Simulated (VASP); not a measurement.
Calculation: revPBE GGA, VASP's PBE PAW potentials (set 64) (plane waves; VASP).

The input files of a VASP run:

### INCAR
```
SYSTEM = TaC
PREC = Accurate
ENCUT = 520
EDIFF = 1E-7
NELM = 100
ALGO = Normal
LREAL = .FALSE.
LASPH = .TRUE.
ISMEAR = -5
GGA = RE
LMAXMIX = 6
LWAVE = .FALSE.
LCHARG = .TRUE.
LORBIT = 11
NEDOS = 601
ISIF = 2
```

File POSCAR:
```
TaC
3.1769480
  0.0000000000   0.7071067457   0.7071067457
  0.7071067457   0.0000000000   0.7071067457
  0.7071067457   0.7071067457   0.0000000000
Ta C
1 1
direct
  0.0000000000   0.0000000000   0.0000000000
  0.5000000000   0.5000000000   0.5000000000
```

KPOINTS:
```
kpoints
0
gamma
  16 16 16
```

POTCAR, in this order: Ta_pv C (PBE.64 set). Program: vasp_std.

The resulting files:

**OUTCAR**
```
 ion  position               nearest neighbor table
   1  0.000  0.000  0.000-   2 2.25   2 2.25   2 2.25   2 2.25   2 2.25   2 2.25
   2  0.500  0.500  0.500-   1 2.25   1 2.25   1 2.25   1 2.25   1 2.25   1 2.25
  LATTYP: Found a face centered cubic cell.
 ALAT       =     4.4928827228
 Subroutine PRICEL returns:
 Original cell was already a primitive cell.
 Subroutine GETGRP returns: Found 48 space group operations
The static configuration has the point symmetry O_h .
The dynamic configuration has the point symmetry O_h .
 Subroutine INISYM returns: Found 48 space group operations
 Subroutine IBZKPT returns following result:
 Found    145 irreducible k-points:

 Following reciprocal coordinates:
            Coordinates               Weight
  0.000000  0.000000  0.000000      1.000000
  0.062500  0.000000  0.000000      8.000000
  0.125000  0.000000  0.000000      8.000000
  0.187500  0.000000  0.000000      8.000000
  0.250000  0.000000  0.000000      8.000000
  0.312500  0.000000  0.000000      8.000000
  0.375000  0.000000  0.000000      8.000000
  0.437500  0.000000  0.000000      8.000000
  0.500000  0.000000  0.000000      4.000000
...
```

File OSZICAR:
```
       N       E                     dE             d eps       ncg     rms          rms(c)
DAV:   1     0.794043051978E+02    0.79404E+02   -0.82478E+03  3190   0.132E+03
DAV:   2    -0.215212313614E+02   -0.10093E+03   -0.97418E+02  3580   0.319E+02
DAV:   3    -0.247596495518E+02   -0.32384E+01   -0.31785E+01  4108   0.515E+01
DAV:   4    -0.248073788907E+02   -0.47729E-01   -0.47320E-01  3779   0.568E+00
DAV:   5    -0.248081826120E+02   -0.80372E-03   -0.80164E-03  4084   0.605E-01    0.240E+01
DAV:   6    -0.214654711038E+02    0.33427E+01   -0.15930E+01  3496   0.315E+01    0.916E+00
DAV:   7    -0.214161207463E+02    0.49350E-01   -0.32575E-01  3553   0.517E+00    0.557E+00
DAV:   8    -0.213941924214E+02    0.21928E-01   -0.70429E-02  3444   0.260E+00    0.396E-01
DAV:   9    -0.213928865131E+02    0.13059E-02   -0.11604E-02  3668   0.710E-01    0.202E-01
DAV:  10    -0.213926690169E+02    0.21750E-03   -0.18518E-03  3588   0.392E-01    0.305E-02
DAV:  11    -0.213926548698E+02    0.14147E-04   -0.57158E-05  3780   0.867E-02    0.200E-02
DAV:  12    -0.213926495799E+02    0.52899E-05   -0.86075E-06  3745   0.304E-02    0.858E-03
DAV:  13    -0.213926494484E+02    0.13148E-06   -0.36491E-07  3478   0.741E-03    0.662E-04
DAV:  14    -0.213926494634E+02   -0.15030E-07   -0.64541E-09  1748   0.984E-04
   1 F= -.21392649E+02 E0= -.21392649E+02  d E =0.000000E+00
```

OUTCAR:
```
------------------------ aborting loop because EDIFF is reached ----------------------------------------
  FORCE on cell =-STRESS in cart. coord.  units (eV):
  Direction    XX          YY          ZZ          XY          YZ          ZX
  --------------------------------------------------------------------------------------
  Total       -0.0104615     -0.0104615     -0.0104615      0.0000000      0.0000000      0.0000000
  in kB       -0.7392463     -0.7392463     -0.7392463      0.0000000      0.0000000      0.0000000
  external PRESSURE =      -0.7392463 kB  Pullay stress =       0.0000000 kB
  volume of cell :       22.67
      direct lattice vectors                 reciprocal lattice vectors
     0.000000000  2.246441361  2.246441361    -0.222574249  0.222574249  0.222574249
     2.246441361  0.000000000  2.246441361     0.222574249 -0.222574249  0.222574249
     2.246441361  2.246441361  0.000000000     0.222574249  0.222574249 -0.222574249
  FREE ENERGIE OF THE ION-ELECTRON SYSTEM (eV)
  ---------------------------------------------------
  free  energy   TOTEN  =       -21.3926494634 eV

  energy  without entropy=      -21.3926494634  energy(sigma->0) =      -21.39264946

 total charge

# of ion       s       p       d       tot
------------------------------------------
    1        0.296   6.259   2.348   8.902
    2        0.868   1.564   0.000   2.432
--------------------------------------------------
tot          1.164   7.823   2.348  11.334
```
(Selected blocks of OUTCAR.)

OUTCAR:
```
 val. band max:        8.3262160132   @ k =   0.0625   0.0625   0.0000

 cond. band min:       8.2229684020   @ k =   0.1250   0.0625   0.0000


 Fermi energy:         8.2504710814

 k-point     1 :       0.0000    0.0000    0.0000
  band No.  band energies     occupation
      1     -26.9563      2.00000
      2     -26.9563      2.00000
      3     -26.9563      2.00000
      4      -6.4638      2.00000
      5       6.9369      2.00000
      6       6.9369      2.00000
      7       6.9369      2.00000
      8       7.7498      2.00000
      9       7.7498      1.99897
     10       7.7498      2.15965
     11       8.8441      0.00000

 k-point     2 :       0.0625    0.0000    0.0000
  band No.  band energies     occupation
      1     -26.9823      2.00000
      2     -26.9589      2.00000
      3     -26.9589      2.00000
      4      -6.3575      2.00000
      5       6.3374      2.00000
      6       6.6736      2.00000
      7       6.6736      2.00000
      8       7.4051      2.00000
      9       7.4051      2.06389
     10       8.1090      1.15683
     11       9.6651      0.00000

 k-point     3 :       0.1250    0.0000    0.0000
  band No.  band energies     occupation
      1     -27.0556      2.00000
      2     -26.9664      2.00000
      3     -26.9664      2.00000
      4      -6.0466      2.00000
      5       5.3120      2.00000
      6       5.8149      2.00000
      7       5.8149      2.00000
      8       7.5789      2.00000
      9       7.5789      2.53523
     10       8.5116      0.00069
     11      10.9781      0.00000

 k-point     4 :       0.1875    0.0000    0.0000
  band No.  band energies     occupation
      1     -27.1636      2.00000
      2     -26.9777      2.00000
      3     -26.9777      2.00000
      4      -5.5539      2.00000
      5       4.1890      2.00000
      6       4.9532      2.00000
      7       4.9532      2.00000
      8       8.0302      1.96514
      9       8.0302      1.04437
...
```

For a metal the tetrahedron method with Blöchl corrections gives inexact stress and forces. Unless said otherwise, spin-orbit coupling is left out, though it shifts the bands of the heavy elements here.

The compound is TaC in the rock salt structure. It was relaxed first. The electron count is odd and the run is not spin-polarised, which forces a metal.
